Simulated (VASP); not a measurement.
# LaAs (Fm-3m) in VASP: notebook

The runs below take LaAs through single point, with r2SCAN.

Everything below comes from runs of VASP 6.6.1. Logs are shortened: lines on timing, memory, paths and dates and some standing lists are left out, and cuts for length are marked.

## (1) The cell of the first run

It takes space group Fm-3m (No. 225, cubic). Conventional cell: a = 5.920 Å, b = 5.920 Å, c = 5.920 Å, α = 90.00°, β = 90.00°, γ = 90.00°. Within 3.9 Å of La (site symmetry m-3m) lie 6 As at 2.96 Å. Within 3.9 Å of As (site symmetry m-3m) lie 6 La at 2.96 Å.

## (2) Single point, r2SCAN

File POSCAR:

```
LaAs
1.0
    0.0000000000      2.9598720000      2.9598720000
    2.9598720000      0.0000000000      2.9598720000
    2.9598720000      2.9598720000      0.0000000000
La As
1 1
Direct
    0.0000000000      0.0000000000      0.0000000000
    0.5000000000      0.5000000000      0.5000000000
```

File INCAR.step1:

```
SYSTEM = LaAs
ALGO = Normal
EDIFF = 1E-5
ENCUT = 550
GGA = PE
GGA_COMPAT = .FALSE.
ISMEAR = -1
LASPH = .TRUE.
LCHARG = .FALSE.
LMAXMIX = 6
LREAL = .FALSE.
LWAVE = .TRUE.
NBANDS = 15
NELM = 200
PREC = Accurate
SIGMA = 0.1
```

File INCAR.step2:

```
SYSTEM = LaAs
ALGO = Normal
EDIFF = 1E-6
ENCUT = 550
GGA_COMPAT = .FALSE.
ISIF = 2
ISMEAR = -1
ISTART = 1
LASPH = .TRUE.
LCHARG = .FALSE.
LMAXMIX = 6
LMIXTAU = .TRUE.
LREAL = .FALSE.
LWAVE = .FALSE.
METAGGA = R2SCAN
NBANDS = 15
NELM = 200
PREC = Accurate
SIGMA = 0.1
```

File KPOINTS:

```
k-points
0
G
  5 5 5
  0 0 0
```

Potentials or basis: VASP PAW PBE potentials, release 64 (La, As).

Started as:

```
$ cat potpaw_PBE.64/La/POTCAR potpaw_PBE.64/As/POTCAR > POTCAR
$ cp INCAR.step1 INCAR
$ mpirun -np 1 vasp_std > vasp.out
$ cp INCAR.step2 INCAR
$ mpirun -np 1 vasp_std > vasp.out
```

OUTCAR:

```text
SYSTEM = LaAs
   EDIFF = 1E-6
   ENCUT = 550
   ISIF = 2
   ISMEAR = -1
   ISTART = 1
   LASPH = .TRUE.
   LREAL = .FALSE.
   METAGGA = R2SCAN
   NELM = 200
   PREC = Accurate

 ion  position               nearest neighbor table
   1  0.000  0.000  0.000-   2 2.96   2 2.96   2 2.96   2 2.96   2 2.96   2 2.96
   2  0.500  0.500  0.500-   1 2.96   1 2.96   1 2.96   1 2.96   1 2.96   1 2.96

  LATTYP: Found a face centered cubic cell.
 ALAT       =     5.9197440000

  Lattice vectors:

 A1 = (   0.0000000000,   2.9598720000,   2.9598720000)
 A2 = (   2.9598720000,   0.0000000000,   2.9598720000)
 A3 = (   2.9598720000,   2.9598720000,   0.0000000000)

Analysis of symmetry for initial positions (statically):
=====================================================================
 Subroutine PRICEL returns:
 Original cell was already a primitive cell.

 Routine SETGRP: Setting up the symmetry group for a
 face centered cubic supercell.

 Subroutine GETGRP returns: Found 48 space group operations
 (whereof 48 operations were pure point group operations)
 out of a pool of 48 trial point group operations.

The static configuration has the point symmetry O_h .

Analysis of symmetry for dynamics (positions and initial velocities):
=====================================================================
 Subroutine PRICEL returns:
 Original cell was already a primitive cell.

 Routine SETGRP: Setting up the symmetry group for a
 face centered cubic supercell.

 Subroutine GETGRP returns: Found 48 space group operations
 (whereof 48 operations were pure point group operations)
 out of a pool of 48 trial point group operations.

The dynamic configuration has the point symmetry O_h .

 Subroutine INISYM returns: Found 48 space group operations
 (whereof 48 operations are pure point group operations),
 and found     1 'primitive' translations

----------------------------------------------------------------------------------------

                                     Primitive cell

  volume of cell :      51.8619

  direct lattice vectors                    reciprocal lattice vectors
     0.000000000  2.959872000  2.959872000    -0.168926224  0.168926224  0.168926224
     2.959872000  0.000000000  2.959872000     0.168926224 -0.168926224  0.168926224
     2.959872000  2.959872000  0.000000000     0.168926224  0.168926224 -0.168926224

  length of vectors
     4.185891125  4.185891125  4.185891125     0.292588802  0.292588802  0.292588802

  position of ions in fractional coordinates (direct lattice)
     0.000000000  0.000000000  0.000000000
     0.500000000  0.500000000  0.500000000

[... 72 lines left out ...]
   NELECT =      16.0000    total number of electrons
   NUPDOWN=      -1.0000    fix difference up-down
   EMIN   =  10.00;   EMAX   =-10.00  energy-range for DOS
   EFERMI =   0.00;   METHOD = LEGACY
   ISMEAR =    -1;   SIGMA  =   0.10  broadening in eV -4-tet -1-fermi 0-gaus
   EFERMI_NEDOS =   21; number of points for ismear=-14 and -15
   IALGO  =     38    algorithm
   IMIX   =      4    mixing-type and parameters
     AMIX     =   0.40;   BMIX     =  1.00
     AMIX_MAG =   1.60;   BMIX_MAG =  1.00
  volume/ion in A,a.u.               =      25.93       174.99
  Fermi-wavevector in a.u.,A,eV,Ry     =   1.106196  2.090406 16.649021  1.223669
  Thomas-Fermi vector in A             =   2.242693
   LORBIT       =      0    0 simple, 1 ext, 2 COOP (PROOUT), +10 PAW based schemes
   METAGGA = R2SCAN    functional components
   LHFCALC =     F    Hartree Fock is set to
   AEXX    =    0.0000 exact exchange contribution
   IVDW    =     0    specifies the selected vdW correction
   LEPSILON=     F    determine dielectric tensor
   LRPA    =     F    only Hartree local field effects (RPA)
 non-spin polarized calculation
  energy-cutoff  :      550.00
  volume of cell :       51.86
 maximum number of plane-waves:      1532
   NGX = 17   NGY = 17   NGZ = 17

 number of electron      16.0000001 magnetization

 Free energy of the ion-electron system (eV)
  ---------------------------------------------------
  ext. energy  EPLUGINS =         0.00000000
  ---------------------------------------------------
  free energy    TOTEN  =       -47.86248788 eV

  energy without entropy =      -47.84289555  energy(sigma->0) =      -47.85269172

 E-fermi :   7.0209     XC(G=0): -10.6376

 val. band max:        6.9502877215   @ k =   0.4000   0.4000   0.0000
 cond. band min:       7.1015735955   @ k =   0.0000   0.0000   0.0000
 fundamental gap:      0.1512858740
 Fermi energy:         7.0208529736

 k-point     1 :       0.0000    0.0000    0.0000
  band No.  band energies     occupation
      1     -25.7538      2.00000
      2      -8.8786      2.00000
      3      -8.8786      2.00000
      4      -8.8786      2.00000
      5      -3.5389      2.00000
      6       7.1016      0.61697
      7       7.1016      0.61697
      8       7.1016      0.61697
      9       8.9087      0.00000
     10       8.9087      0.00000
     11       8.9087      0.00000
     12       9.9214      0.00000
     13       9.9214      0.00000
     14      10.1966      0.00000
[... 149 lines left out ...]
      2      -9.5008      2.00000
      3      -9.2435      2.00000
      4      -9.1002      2.00000
      5      -2.5724      2.00000
      6       4.8304      2.00000
      7       5.6040      2.00000
      8       5.9062      1.99997
      9       9.0819      0.00000
     10      10.1370      0.00000
     11      10.6124      0.00000
     12      10.6235      0.00000
     13      10.7443      0.00000
     14      10.8516      0.00000
     15      10.8990      0.00000

------------------------ aborting loop because EDIFF is reached ----------------------------------------

  FORCE on cell =-STRESS in cart. coord.  units (eV):
  Direction    XX          YY          ZZ          XY          YZ          ZX
  --------------------------------------------------------------------------------------
  -------------------------------------------------------------------------------------
  Total        4.0838089      4.0838089      4.0838089     -0.0000000     -0.0000000      0.0000000
  in kB      126.1616041    126.1616041    126.1616041     -0.0000000     -0.0000000      0.0000000
  external PRESSURE =     126.1616041 kB  Pullay stress =       0.0000000 kB

 VOLUME and BASIS-vectors are now :
 -----------------------------------------------------------------------------
  energy-cutoff  :      550.00
  volume of cell :       51.86
      direct lattice vectors                 reciprocal lattice vectors
     0.000000000  2.959872000  2.959872000    -0.168926224  0.168926224  0.168926224
     2.959872000  0.000000000  2.959872000     0.168926224 -0.168926224  0.168926224
     2.959872000  2.959872000  0.000000000     0.168926224  0.168926224 -0.168926224

 POSITION                                       TOTAL-FORCE (eV/Angst)
 -----------------------------------------------------------------------------------
      0.00000      0.00000      0.00000         0.000000     -0.000000     -0.000000
      2.95987      2.95987      2.95987         0.000000      0.000000      0.000000
 -----------------------------------------------------------------------------------
    total drift:                                0.000000      0.000000      0.000000

  FREE ENERGIE OF THE ION-ELECTRON SYSTEM (eV)
  ---------------------------------------------------
  free  energy   TOTEN  =       -47.8624878782 eV

  energy  without entropy=      -47.8428955529  energy(sigma->0) =      -47.85269172
```

Run time: 62 s. Hardware: 1 thread of Intel Xeon (Emerald Rapids), shared host; peak memory 0.2 GiB.

What came out:

```
Free energy            : -47.8625 eV
Pressure               : 12.6 GPa
Band gap on the k mesh : zero (bands 8 and 9 overlap by 0.15 eV)
```

Caveat: the k points lie up to 0.37 Å⁻¹ apart; semilocal functionals underestimate gaps, and a narrow one can read as zero; the PAW data sets were made with another functional, which shifts forces and pressure a little; spin-orbit coupling is left out, which moves the levels of the heavy elements.

## (3) Single point, r2SCAN, non-collinear spin, zero start, spin-orbit coupling

POSCAR is that of step 2.

Changes to INCAR.step1 since step 2:

```diff
@@ -11,4 +11,6 @@
 LREAL = .FALSE.
+LSORBIT = .TRUE.
 LWAVE = .TRUE.
-NBANDS = 15
+MAGMOM = 0 0 0 0 0 0
+NBANDS = 28
 NELM = 200
```

Changes to INCAR.step2 since step 2:

```diff
@@ -12,6 +12,10 @@
 LMIXTAU = .TRUE.
+LORBIT = 11
+LORBMOM = .TRUE.
 LREAL = .FALSE.
+LSORBIT = .TRUE.
 LWAVE = .FALSE.
+MAGMOM = 0 0 0 0 0 0
 METAGGA = R2SCAN
-NBANDS = 15
+NBANDS = 28
 NELM = 200
```

KPOINTS is that of step 2.

Potentials or basis: VASP PAW PBE potentials, release 64 (La, As).

Started as:

```
$ cat potpaw_PBE.64/La/POTCAR potpaw_PBE.64/As/POTCAR > POTCAR
$ cp INCAR.step1 INCAR
$ mpirun -np 1 vasp_ncl > vasp.out
$ cp INCAR.step2 INCAR
$ mpirun -np 1 vasp_ncl > vasp.out
```

OUTCAR:

```text
SYSTEM = LaAs
   EDIFF = 1E-6
   ENCUT = 550
   ISIF = 2
   ISMEAR = -1
   ISTART = 1
   LASPH = .TRUE.
   LORBIT = 11
   LREAL = .FALSE.
   LSORBIT = .TRUE.
   METAGGA = R2SCAN
   NELM = 200
   PREC = Accurate

 ion  position               nearest neighbor table
   1  0.000  0.000  0.000-   2 2.96   2 2.96   2 2.96   2 2.96   2 2.96   2 2.96
   2  0.500  0.500  0.500-   1 2.96   1 2.96   1 2.96   1 2.96   1 2.96   1 2.96

  LATTYP: Found a face centered cubic cell.
 ALAT       =     5.9197440000

  Lattice vectors:

 A1 = (   0.0000000000,   2.9598720000,   2.9598720000)
 A2 = (   2.9598720000,   0.0000000000,   2.9598720000)
 A3 = (   2.9598720000,   2.9598720000,   0.0000000000)

Analysis of symmetry for initial positions (statically):
=====================================================================
 Subroutine PRICEL returns:
 Original cell was already a primitive cell.

 Routine SETGRP: Setting up the symmetry group for a
 face centered cubic supercell.

 Subroutine GETGRP returns: Found 48 space group operations
[... 559 lines left out ...]
     0.0000000     0.0000000    -0.0000362     0.0000000    -0.0000362     0.0000000     0.0000000
     0.0000000    -0.0000040    -0.0000063    -0.0000362     0.0000000    -0.0000113     0.0000000
    -0.0000100    -0.0000063    -0.0000113     0.0000000    -0.0000113     0.0000000    -0.0000100
    -0.0000512    -0.0000024     0.0000000     0.0000000     0.0000000    -0.0000100     0.0000000

 Ion:    2  E_soc:     -0.0305406
 l=   1
     0.0000000    -0.0050947    -0.0050947
    -0.0050947     0.0000000    -0.0050947
    -0.0050947    -0.0050947     0.0000000
 l=   2
     0.0000000    -0.0000019     0.0000000    -0.0000019     0.0000065
    -0.0000019     0.0000000     0.0000049    -0.0000019     0.0000016
     0.0000000     0.0000049     0.0000000     0.0000049     0.0000000
    -0.0000019    -0.0000019     0.0000049     0.0000000     0.0000016
     0.0000065     0.0000016     0.0000000     0.0000016     0.0000000
 l=   3
     0.0000000     0.0000000     0.0000000     0.0000000     0.0000000     0.0000000     0.0000000
     0.0000000     0.0000000     0.0000000     0.0000000     0.0000000     0.0000000     0.0000000
     0.0000000     0.0000000     0.0000000     0.0000000     0.0000000     0.0000000     0.0000000
     0.0000000     0.0000000     0.0000000     0.0000000     0.0000000     0.0000000     0.0000000
     0.0000000     0.0000000     0.0000000     0.0000000     0.0000000     0.0000000     0.0000000
     0.0000000     0.0000000     0.0000000     0.0000000     0.0000000     0.0000000     0.0000000
     0.0000000     0.0000000     0.0000000     0.0000000     0.0000000     0.0000000     0.0000000

 total charge

# of ion       s       p       d       f       tot
--------------------------------------------------
    1        1.999   5.700   0.749   0.134   8.582
    2        1.224   1.736   0.015   0.000   2.974
--------------------------------------------------
tot          3.222   7.436   0.764   0.134  11.556

 magnetization (x)

# of ion       s       p       d       f       tot
--------------------------------------------------
    1        0.000   0.000  -0.000  -0.000  -0.000
    2        0.000   0.000   0.000   0.000   0.000
--------------------------------------------------
tot          0.000   0.000  -0.000  -0.000  -0.000

 magnetization (y)

# of ion       s       p       d       f       tot
--------------------------------------------------
    1        0.000   0.000  -0.000   0.000   0.000
    2        0.000  -0.000  -0.000   0.000  -0.000
--------------------------------------------------
tot          0.000  -0.000  -0.000   0.000  -0.000

 magnetization (z)

# of ion       s       p       d       f       tot
--------------------------------------------------
    1       -0.000   0.000   0.000  -0.000   0.000
    2        0.000   0.000  -0.000   0.000   0.000
--------------------------------------------------
tot         -0.000   0.000   0.000  -0.000   0.000
```

OUTCAR.step1:

```text
SYSTEM = LaAs
   EDIFF = 1E-5
   ENCUT = 550
   GGA = PE
   ISMEAR = -1
[... 578 lines left out ...]
     0.0000000     0.0000000     0.0000000     0.0000000     0.0000000     0.0000000     0.0000000
     0.0000000     0.0000000     0.0000000     0.0000000     0.0000000     0.0000000     0.0000000
     0.0000000     0.0000000     0.0000000     0.0000000     0.0000000     0.0000000     0.0000000
     0.0000000     0.0000000     0.0000000     0.0000000     0.0000000     0.0000000     0.0000000
     0.0000000     0.0000000     0.0000000     0.0000000     0.0000000     0.0000000     0.0000000
     0.0000000     0.0000000     0.0000000     0.0000000     0.0000000     0.0000000     0.0000000

=======================================================================

 ========================================================
```

OSZICAR.step1:

```text
N       E                     dE             d eps       ncg     rms          rms(c)
DAV:   1     0.167120525981E+03    0.16712E+03   -0.57393E+03   568   0.159E+03
DAV:   2     0.140677374765E+02   -0.15305E+03   -0.14082E+03   744   0.264E+02
DAV:   3    -0.111285425501E+02   -0.25196E+02   -0.23634E+02   832   0.155E+02
DAV:   4    -0.127730609802E+02   -0.16445E+01   -0.16161E+01  1016   0.342E+01
DAV:   5    -0.128898432335E+02   -0.11678E+00   -0.11658E+00   952   0.855E+00    0.394E+00
DAV:   6    -0.127584474303E+02    0.13140E+00   -0.57870E-01  1040   0.475E+00    0.233E+00
DAV:   7    -0.127548368666E+02    0.36106E-02   -0.10570E-01   952   0.272E+00    0.990E-01
DAV:   8    -0.127592734942E+02   -0.44366E-02   -0.18143E-02  1064   0.140E+00    0.269E-01
DAV:   9    -0.127592717096E+02    0.17845E-05   -0.90380E-04  1012   0.304E-01    0.160E-01
DAV:  10    -0.127592197114E+02    0.51998E-04   -0.21386E-04   992   0.204E-01    0.442E-02
DAV:  11    -0.127592261550E+02   -0.64436E-05   -0.39763E-05  1024   0.659E-02
   1 F= -.12759226E+02 E0= -.12750834E+02  d E =-.167851E-01  mag=     0.0000    -0.0000     0.0000
```

Run time: 3.2 min. Hardware: 1 thread of Intel Xeon 8481C, shared host; peak memory 0.41 GiB.

What came out:

* Free energy: -48.1546 eV
* Pressure: 12.4 GPa
* Net moment: 0.00 μB per cell
* Valence electrons inside the program's atomic spheres: La 8.58; As 2.97

Moments on the atoms (μB; x, y, z):
```
La  0.00 0.00 0.00
As  0.00 0.00 0.00
```

Caveat: the k points lie up to 0.37 Å⁻¹ apart; the PAW data sets were made with another functional, which shifts forces and pressure a little.

The gap in the log of VASP goes by the Fermi energy; the results here count the filled bands.